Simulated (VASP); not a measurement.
These are MS2 meta-GGA, VASP's PBE PAW potentials (set 64) (plane waves; VASP) values and carry that method's errors.

A VASP calculation is set up with these files.

INCAR:
```
! general
SYSTEM =Mg2Ge
PREC   =Accurate
ENCUT  =520
LREAL  =.FALSE.
LASPH  =.TRUE.

! electronic loop
EDIFF  =1E-6
NELM   =100
ALGO   =Normal
LMAXMIX=4
LMIXTAU=.TRUE.

! smearing
ISMEAR =0
SIGMA  =0.05

! functional
METAGGA=MS2

! ions
IBRION =2
NSW    =60
ISIF   =3
EDIFFG =-0.02

! output
LWAVE  =.FALSE.
LCHARG =.FALSE.
```

### POSCAR
```
Mg2Ge
1.0
  0.0000000000   3.1746179981   3.1746179981
  3.1746179981   0.0000000000   3.1746179981
  3.1746179981   3.1746179981   0.0000000000
Mg Ge
2 1
Cart
  1.5873089991   1.5873089991   1.5873089991
  4.7619269971   4.7619269971   4.7619269971
  0.0000000000   0.0000000000   0.0000000000
```

KPOINTS:
```
Automatic mesh
0
gamma
6 6 6
```

POTCAR, in this order: Mg Ge_d (PBE.64 set). Program: vasp_std.

Q: What does the run give for the energy per atom (σ→0), volume per atom, band gap (on the k-mesh)?

A: 
| Property | Result |
|---|---|
| energy per atom (σ→0) | -5.564 eV/atom |
| band gap (on the k-mesh) | 0.27 eV |
| volume per atom | 21.42 Å³/atom |

**OSZICAR**
```
...
DAV:   5    -0.166933184956E+02   -0.20087E-03   -0.16822E-03   416   0.515E-01    0.127E-02
DAV:   6    -0.166933923167E+02   -0.73821E-04   -0.44352E-05   416   0.669E-02    0.105E-02
DAV:   7    -0.166934673543E+02   -0.75038E-04   -0.10795E-04   416   0.132E-01    0.126E-03
DAV:   8    -0.166934601111E+02    0.72432E-05   -0.44942E-06   426   0.338E-02    0.703E-04
DAV:   9    -0.166934624960E+02   -0.23849E-05   -0.16084E-07   243   0.593E-03    0.696E-04
DAV:  10    -0.166934612502E+02    0.12458E-05   -0.24813E-08   213   0.230E-03    0.406E-04
DAV:  11    -0.166934621880E+02   -0.93781E-06   -0.45750E-08   208   0.361E-03
   2 F= -.16693462E+02 E0= -.16693462E+02  d E =0.599195E-04
```

The compound is Mg2Ge in the antifluorite structure. This run relaxes it. Symmetry was kept, so distortions that lower it aren't found. The start is the result of an earlier pass.
